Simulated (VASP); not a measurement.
A cell of Zn (hcp) near equilibrium:

```
CELL_PARAMETERS angstrom
      1.33565    -2.31342     0.00000
      1.33565     2.31342     0.00000
      0.00000     0.00000     4.85334
ATOMIC_POSITIONS crystal
  Zn 0.33333 0.66667 0.25000
  Zn 0.66667 0.33333 0.75000
```

These are PBE GGA, VASP's PBE PAW potentials (set 64) (plane waves; VASP) values and carry that method's errors.

| run | ΔE (meV/atom) | σxx | σyy | σzz | largest shear component, with its sign (GPa) | largest force (eV/Å) |
|---|---|---|---|---|---|---|
| as it is | 0.0 | 0.64 | 0.64 | 0.34 | 0.00 | 0.000 |
| after one change | 0.9 | 1.64 | 1.28 | 1.04 | 0.00 | 0.000 |
Stress is in GPa, positive when the cell is compressed. In the second run the atoms were relaxed after the change, with the cell held fixed.

Question: What was changed between the two runs?
(A) atom 2 (Zn) moved by -0.050 Å along x
(B) biaxial strain of -0.5 % in the xz plane
(C) atom 1 (Zn) moved by 0.025 Å along y
(D) atom 1 (Zn) moved by -0.100 Å along x

Answer: B, biaxial strain of -0.5 % in the xz plane

The metal is Zn in the hcp structure.
